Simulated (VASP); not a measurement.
A cell of Ho (relaxed from the simple-cubic structure, space group Pm-3m) near equilibrium:

```yaml
crystal:
  lattice:
    - [3.16148, 0.00000, 0.00000]
    - [0.00000, 3.16148, 0.00000]
    - [0.00000, 0.00000, 3.16148]
  atoms:
    - { symbol: Ho, position: [0.00000, 0.00000, 0.00000] }
```

All values below come from PBEsol GGA, VASP's PBE PAW potentials (set 64) (plane waves; VASP).

The 4f electrons are frozen in the core of the lanthanide potential, so the 4f levels and their magnetism are missing.

```csv
run,ΔE (meV/atom),σxx,σyy,σzz,"largest shear component, with its sign (GPa)",largest force (eV/Å)
as it is,0.0,0.00,0.00,0.00,0.00,0.000
after one change,28.6,3.33,3.33,3.33,0.00,0.000
```
Stress is in GPa, positive when the cell is compressed.

Task: Which change was made?
A) uniaxial strain of -1.0 % along z
B) isotropic strain of -3.0 %
C) uniaxial strain of +3.0 % along y
D) isotropic strain of +1.5 %

Result: B, isotropic strain of -3.0 %

The structure was generated: Ho was put into the simple-cubic type (Pm-3m), which need not be its known phase.
